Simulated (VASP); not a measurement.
A cell of Tc (hcp) near equilibrium:

```xyz
2
Lattice="1.3725 -2.3772 0.0000 1.3725 2.3772 0.0000 0.0000 0.0000 4.3974" Properties=species:S:1:pos:R:3 pbc="T T T"
Tc     1.3725     0.7924     1.0994
Tc     1.3725    -0.7924     3.2981
```

Level of theory: PBE GGA, VASP's PBE PAW potentials (set 64) (plane waves; VASP 6.6.1).

```tsv
run	ΔE (meV/atom)	σxx	σyy	σzz	largest shear component, with its sign (GPa)	largest force (eV/Å)
as it is	0.0	0.84	0.84	0.78	0.00	0.000
after one change	6.2	8.18	5.03	3.67	0.00	0.004
```
Stress is in GPa, positive when the cell is compressed.

Name the change that produced these shifts.
(A) uniaxial strain of -1.5 % along x with the ions relaxed
(B) isotropic strain of +1.5 %
(C) biaxial strain of -2.0 % in the xy plane
(D) biaxial strain of -2.0 % in the yz plane

A, uniaxial strain of -1.5 % along x with the ions relaxed

The crystal is elemental Tc in the hcp structure.
